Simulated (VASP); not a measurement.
# Sr3Li (Fm-3m) in VASP: a series of runs

Runs on Sr3Li. Level: PBEsol. Tasks: single point, relaxation of cell and atoms.

All numbers are computed with VASP 6.6.1; they aren't measurements. Logs are shortened: lines on timing, memory, paths and dates and some standing lists are left out, and cuts for length are marked.

### Step 1. The cell of the first run

The structure is cubic, space group Fm-3m (No. 225). Conventional cell: a = 8.989 Å, b = 8.989 Å, c = 8.989 Å, α = 90.00°, β = 90.00°, γ = 90.00°. Within 5.1 Å of Li (site symmetry m-3m) lie 14 Sr at 3.89 to 4.49 Å. Within 5.1 Å of Sr (site symmetry m-3m) lie 8 Sr at 3.89 Å and 6 Li at 4.49 Å. Within 5.1 Å of Sr (site symmetry -43m) lie 4 Li at 3.89 Å and 10 Sr at 3.89 to 4.49 Å.

### Step 2. Single point, PBEsol

INCAR

```
ALGO     = Normal         # electronic algorithm
EDIFF    = 1E-6           # SCF threshold, eV
ENCUT    = 750            # plane-wave cutoff, eV
GGA      = PS             # functional
GGA_COMPAT= False        
ISIF     = 2              # what is computed and relaxed
ISMEAR   = 0              # smearing method
LASPH    = True           # aspherical terms in the spheres
LCHARG   = False          # write CHGCAR
LREAL    = False          # projectors in reciprocal space
LWAVE    = False          # write WAVECAR
NBANDS   = 24             # bands
NELM     = 120            # most SCF steps
PREC     = Accurate       # precision mode
SIGMA    = 0.1            # smearing width, eV
```

KPOINTS

```
k-points
0
Gamma
  6 6 6
```

POSCAR

```
Sr3Li
1.0
    0.0000000000      4.4946561634      4.4946561634
    4.4946561634      0.0000000000      4.4946561634
    4.4946561634      4.4946561634      0.0000000000
Li Sr
1 3
Direct
    0.0000000000      0.0000000000      0.0000000000
    0.5000000000      0.5000000000      0.5000000000
    0.2500000000      0.2500000000      0.2500000000
    0.7500000000      0.7500000000      0.7500000000
```

Potentials or basis: VASP PAW PBE potentials, release 64 (Li_sv, Sr_sv).

Run with:

```sh
> cat potpaw_PBE.64/Li_sv/POTCAR potpaw_PBE.64/Sr_sv/POTCAR > POTCAR
> mpirun -np 1 vasp_std > vasp.out
```

OUTCAR:

```text
EDIFF = 1E-6
   ENCUT = 750
   GGA = PS
   ISIF = 2
   ISMEAR = 0
   LASPH = True
   LREAL = False
   NELM = 120
   PREC = Accurate

 ion  position               nearest neighbor table
   1  0.000  0.000  0.000-
   2  0.500  0.500  0.500-   3 3.89   3 3.89   3 3.89   3 3.89   4 3.89   4 3.89   4 3.89   4 3.89

   3  0.250  0.250  0.250-   2 3.89   2 3.89   2 3.89   2 3.89   4 4.49   4 4.49   4 4.49   4 4.49
                             4 4.49   4 4.49
   4  0.750  0.750  0.750-   2 3.89   2 3.89   2 3.89   2 3.89   3 4.49   3 4.49   3 4.49   3 4.49
                             3 4.49   3 4.49

  LATTYP: Found a face centered cubic cell.
 ALAT       =     8.9893123268

  Lattice vectors:

 A1 = (   0.0000000000,   4.4946561634,   4.4946561634)
 A2 = (   4.4946561634,   0.0000000000,   4.4946561634)
 A3 = (   4.4946561634,   4.4946561634,   0.0000000000)

Analysis of symmetry for initial positions (statically):
=====================================================================
 Subroutine PRICEL returns:
 Original cell was already a primitive cell.

 Routine SETGRP: Setting up the symmetry group for a
 face centered cubic supercell.

 Subroutine GETGRP returns: Found 48 space group operations
 (whereof 48 operations were pure point group operations)
 out of a pool of 48 trial point group operations.

The static configuration has the point symmetry O_h .

Analysis of symmetry for dynamics (positions and initial velocities):
=====================================================================
 Subroutine PRICEL returns:
 Original cell was already a primitive cell.

 Routine SETGRP: Setting up the symmetry group for a
 face centered cubic supercell.

 Subroutine GETGRP returns: Found 48 space group operations
 (whereof 48 operations were pure point group operations)
 out of a pool of 48 trial point group operations.

The dynamic configuration has the point symmetry O_h .

 Subroutine INISYM returns: Found 48 space group operations
 (whereof 48 operations are pure point group operations),
 and found     1 'primitive' translations

----------------------------------------------------------------------------------------

                                     Primitive cell

  volume of cell :     181.6015

  direct lattice vectors                    reciprocal lattice vectors
     0.000000000  4.494656163  4.494656163    -0.111243215  0.111243215  0.111243215
     4.494656163  0.000000000  4.494656163     0.111243215 -0.111243215  0.111243215
     4.494656163  4.494656163  0.000000000     0.111243215  0.111243215 -0.111243215

  length of vectors
     6.356403704  6.356403704  6.356403704     0.192678900  0.192678900  0.192678900

  position of ions in fractional coordinates (direct lattice)
     0.000000000  0.000000000  0.000000000
     0.500000000  0.500000000  0.500000000
     0.250000000  0.250000000  0.250000000
     0.750000000  0.750000000  0.750000000

  ion indices of the primitive-cell ions
   primitive index   ion index
                 1           1
                 2           2
                 3           3
                 4           4

----------------------------------------------------------------------------------------

 KPOINTS: k-points

Automatic generation of k-mesh.
 Grid dimensions read from file:
 generate k-points for:    6    6    6

 Generating k-lattice:

  Cartesian coordinates                     Fractional coordinates (reciprocal lattice)
    -0.018540536  0.018540536  0.018540536     0.166666667  0.000000000  0.000000000
     0.018540536 -0.018540536  0.018540536     0.000000000  0.166666667  0.000000000
     0.018540536  0.018540536 -0.018540536     0.000000000  0.000000000  0.166666667

  Length of vectors
     0.032113150  0.032113150  0.032113150

  Shift w.r.t. Gamma in fractional coordinates (k-lattice)
     0.000000000  0.000000000  0.000000000

 Subroutine IBZKPT returns following result:
 ===========================================

 Found     16 irreducible k-points:

 Following reciprocal coordinates:
            Coordinates               Weight
  0.000000  0.000000  0.000000      1.000000
  0.166667  0.000000  0.000000      8.000000
  0.333333  0.000000  0.000000      8.000000
  0.500000  0.000000  0.000000      4.000000
  0.166667  0.166667  0.000000      6.000000
  0.333333  0.166667  0.000000     24.000000
[... 8 lines left out ...]
 -0.333333  0.333333  0.166667     24.000000
 -0.333333  0.500000  0.166667     12.000000
   k-points           NKPTS =     16   k-points in BZ     NKDIM =     16   number of bands    NBANDS=     24
   number of dos      NEDOS =    301   number of ions     NIONS =      4
   total plane-waves  NPLWV = 216000
   dimension x,y,z NGX =    60 NGY =   60 NGZ =   60
   dimension x,y,z NGXF=   120 NGYF=  120 NGZF=  120
   ions per type =               1   3
   NGX,Y,Z   is equivalent  to a cutoff of  15.69, 15.69, 15.69 a.u.
   NGXF,Y,Z  is equivalent  to a cutoff of  31.38, 31.38, 31.38 a.u.
 SYSTEM =  unknown system
   PREC   = accura    normal or accurate (medium, high low for compatibility)
   ISTART =      0    job   : 0-new  1-cont  2-samecut
   ICHARG =      2    charge: 1-file 2-atom 10-const
   ISPIN  =      1    spin polarized calculation?
   LNONCOLLINEAR =      F non collinear calculations
   LSORBIT =      F    spin-orbit coupling
   LASPH  =      T    aspherical Exc in radial PAW
   ENCUT  =  750.0 eV  55.12 Ry    7.42 a.u.  14.19 14.19 14.19*2*pi/ulx,y,z
   NELM   =    120;   NELMIN=  2; NELMDL= -5     # of ELM steps
   EDIFF  = 0.1E-05   stopping-criterion for ELM
   LREAL  =      F    real-space projection
   EDIFFG = 0.1E-04   stopping-criterion for IOM
   NSW    =      0    number of steps for IOM
   IBRION =     -1    ionic relax: 0-MD 1-quasi-New 2-CG
   NFREE  =      0    steps in history (QN), initial steepest desc. (CG)
   ISIF   =      2    stress and relaxation
   ISYM   =      2    0-nonsym 1-usesym 2-fastsym
   POTIM  = 0.5000    time-step for ionic-motion
   TEBEG  =    0.0;   TEEND  =   0.0 temperature during run
   PSTRESS=    0.0 pullay stress
   NELECT =      33.0000    total number of electrons
   NUPDOWN=      -1.0000    fix difference up-down
   EMIN   =  10.00;   EMAX   =-10.00  energy-range for DOS
   EFERMI =   0.00;   METHOD = LEGACY
   ISMEAR =     0;   SIGMA  =   0.10  broadening in eV -4-tet -1-fermi 0-gaus
   EFERMI_NEDOS =   21; number of points for ismear=-14 and -15
   IALGO  =     38    algorithm
   IMIX   =      4    mixing-type and parameters
     AMIX     =   0.40;   BMIX     =  1.00
     AMIX_MAG =   1.60;   BMIX_MAG =  1.00
  volume/ion in A,a.u.               =      45.40       306.38
  Fermi-wavevector in a.u.,A,eV,Ry     =   0.927270  1.752287 11.698700  0.859830
  Thomas-Fermi vector in A             =   2.053322
   LORBIT       =      0    0 simple, 1 ext, 2 COOP (PROOUT), +10 PAW based schemes
   GGA     = PS    functional components
   LHFCALC =     F    Hartree Fock is set to
   AEXX    =    0.0000 exact exchange contribution
   IVDW    =     0    specifies the selected vdW correction
   LEPSILON=     F    determine dielectric tensor
   LRPA    =     F    only Hartree local field effects (RPA)
 non-spin polarized calculation
 Gauss-broadening in eV      SIGMA  =   0.10
  energy-cutoff  :      750.00
  volume of cell :      181.60
 maximum number of plane-waves:      8514
 NGX is ok and might be reduce to    60
   NGX = 29   NGY = 29   NGZ = 29

 number of electron      33.0000001 magnetization

 Free energy of the ion-electron system (eV)
  ---------------------------------------------------
  ext. energy  EPLUGINS =         0.00000000
  ---------------------------------------------------
  free energy    TOTEN  =        -7.10827849 eV

  energy without entropy =       -7.08398873  energy(sigma->0) =       -7.09613361

 E-fermi :   1.4293     XC(G=0):  -7.4425

 val. band max:        1.4208237219   @ k =  -0.1667   0.1667   0.0000
 cond. band min:       1.4586738580   @ k =   0.5000   0.0000   0.0000
 fundamental gap:      0.0378501361
 Fermi energy:         1.4293442639

 k-point     1 :       0.0000    0.0000    0.0000
  band No.  band energies     occupation
      1     -44.7847      2.00000
      2     -35.0638      2.00000
      3     -35.0034      2.00000
      4     -35.0008      2.00000
      5     -17.1428      2.00000
      6     -17.1428      2.00000
[... 16 lines left out ...]
     23       4.7249      0.00000
     24       5.0723      0.00000

 k-point     2 :       0.1667    0.0000    0.0000
  band No.  band energies     occupation
      1     -44.7847      2.00000
      2     -35.0622      2.00000
      3     -35.0039      2.00000
      4     -35.0020      2.00000
      5     -17.1505      2.00000
      6     -17.1505      2.00000
[... 16 lines left out ...]
     23       4.3558      0.00000
     24       4.7004      0.00000

 k-point     3 :       0.3333    0.0000    0.0000
  band No.  band energies     occupation
      1     -44.7847      2.00000
      2     -35.0587      2.00000
      3     -35.0055      2.00000
      4     -35.0038      2.00000
      5     -17.1634      2.00000
      6     -17.1634      2.00000
[... 16 lines left out ...]
     23       3.4496      0.00000
     24       4.1120      0.00000
[... 298 lines left out ...]
 k-point    15 :      -0.3333    0.3333    0.1667
  band No.  band energies     occupation
      1     -44.7847      2.00000
      2     -35.0549      2.00000
      3     -35.0069      2.00000
      4     -35.0062      2.00000
      5     -17.1936      2.00000
      6     -17.1573      2.00000
[... 16 lines left out ...]
     23       3.4997      0.00000
     24       3.5443      0.00000

 k-point    16 :      -0.3333    0.5000    0.1667
  band No.  band energies     occupation
      1     -44.7847      2.00000
      2     -35.0543      2.00000
      3     -35.0075      2.00000
      4     -35.0063      2.00000
      5     -17.2015      2.00000
      6     -17.1772      2.00000
[... 16 lines left out ...]
     23       3.3030      0.00000
     24       3.6322      0.00000

------------------------ aborting loop because EDIFF is reached ----------------------------------------

  FORCE on cell =-STRESS in cart. coord.  units (eV):
  Direction    XX          YY          ZZ          XY          YZ          ZX
  --------------------------------------------------------------------------------------
  -------------------------------------------------------------------------------------
  Total        0.0131789      0.0131789      0.0131789     -0.0000000     -0.0000000      0.0000000
  in kB        0.1162708      0.1162708      0.1162708     -0.0000000     -0.0000000      0.0000000
  external PRESSURE =       0.1162708 kB  Pullay stress =       0.0000000 kB

 VOLUME and BASIS-vectors are now :
 -----------------------------------------------------------------------------
  energy-cutoff  :      750.00
  volume of cell :      181.60
      direct lattice vectors                 reciprocal lattice vectors
     0.000000000  4.494656163  4.494656163    -0.111243215  0.111243215  0.111243215
     4.494656163  0.000000000  4.494656163     0.111243215 -0.111243215  0.111243215
     4.494656163  4.494656163  0.000000000     0.111243215  0.111243215 -0.111243215

 POSITION                                       TOTAL-FORCE (eV/Angst)
 -----------------------------------------------------------------------------------
      0.00000      0.00000      0.00000        -0.000000      0.000000     -0.000000
      4.49466      4.49466      4.49466        -0.000000      0.000000     -0.000000
      2.24733      2.24733      2.24733         0.000000      0.000000      0.000000
      6.74198      6.74198      6.74198        -0.000000     -0.000000     -0.000000
 -----------------------------------------------------------------------------------
    total drift:                                0.000000     -0.000000     -0.000000

  FREE ENERGIE OF THE ION-ELECTRON SYSTEM (eV)
  ---------------------------------------------------
  free  energy   TOTEN  =        -7.1082784915 eV

  energy  without entropy=       -7.0839887305  energy(sigma->0) =       -7.09613361
```

Wall time 2.8 min (1 thread of Intel Xeon Platinum 8259CL at 2.50GHz (Skylake/Cascade Lake), shared host); peak memory 0.53 GiB.

What came out:

```
Free energy            : -7.1083 eV
Pressure               : 0.0 GPa
Band gap on the k mesh : zero (an odd number of electrons rules out a gap without spin polarisation)
```

Caveat: the PAW data sets were made with another functional, which shifts forces and pressure a little.

(Part 1 of 2 ends here.)
